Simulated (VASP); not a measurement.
OSZICAR of a VASP run on BPO4 (sg82):

File OSZICAR:
```
       N       E                     dE             d eps       ncg     rms          rms(c)
DAV:   1     0.183787245959E+03    0.18379E+03   -0.18247E+04  3120   0.153E+03
DAV:   2    -0.596321424675E+02   -0.24342E+03   -0.23699E+03  4204   0.344E+02
DAV:   3    -0.698115578451E+02   -0.10179E+02   -0.10148E+02  3744   0.783E+01
DAV:   4    -0.699165062652E+02   -0.10495E+00   -0.10477E+00  3752   0.863E+00
DAV:   5    -0.699181647994E+02   -0.16585E-02   -0.16581E-02  3600   0.110E+00    0.249E+01
DAV:   6    -0.562646107095E+02    0.13654E+02   -0.88787E+00  3648   0.204E+01    0.135E+01
DAV:   7    -0.553332783326E+02    0.93133E+00   -0.28356E+00  3680   0.154E+01    0.313E+00
DAV:   8    -0.581691151258E+02   -0.28358E+01   -0.10881E+00  3336   0.103E+01    0.169E+00
DAV:   9    -0.541637145430E+02    0.40054E+01   -0.97565E-01  3344   0.775E+00    0.981E-01
DAV:  10    -0.549180399700E+02   -0.75433E+00   -0.17465E-01  3180   0.383E+00    0.559E-01
DAV:  11    -0.551113759964E+02   -0.19334E+00   -0.45876E-02  3680   0.212E+00    0.338E-01
DAV:  12    -0.552276264510E+02   -0.11625E+00   -0.26950E-02  3264   0.182E+00    0.142E-01
DAV:  13    -0.552335541411E+02   -0.59277E-02   -0.40419E-03  3740   0.618E-01    0.662E-02
DAV:  14    -0.552351242050E+02   -0.15701E-02   -0.10392E-03  3260   0.405E-01    0.357E-02
DAV:  15    -0.552352772819E+02   -0.15308E-03   -0.75192E-05  3488   0.106E-01    0.149E-02
DAV:  16    -0.552352996729E+02   -0.22391E-04   -0.11659E-05  3556   0.341E-02    0.298E-03
DAV:  17    -0.552353011726E+02   -0.14997E-05   -0.21726E-06  3540   0.173E-02    0.137E-03
DAV:  18    -0.552353017230E+02   -0.55048E-06   -0.54603E-07  2944   0.954E-03    0.960E-04
DAV:  19    -0.552353018965E+02   -0.17342E-06   -0.25075E-07  2444   0.628E-03    0.547E-04
DAV:  20    -0.552353019659E+02   -0.69430E-07   -0.61511E-08  2048   0.291E-03
   1 F= -.55235302E+02 E0= -.55235302E+02  d E =0.000000E+00
       N       E                     dE             ncg
```

Task: Which electronic solver shows in the log?

Result: It is blocked Davidson (ALGO = Normal, or the opening steps of other solvers). The INCAR had ALGO = Normal.

Task: Can the final energy be trusted as converged?

Result: The run converged. It stopped with EDIFF = 1E-7, NELM = 100 (r2SCAN meta-GGA, plane waves, VASP's PBE PAW potentials (set 64)).

The compound is BPO4 in the sg82 structure. It was relaxed first.
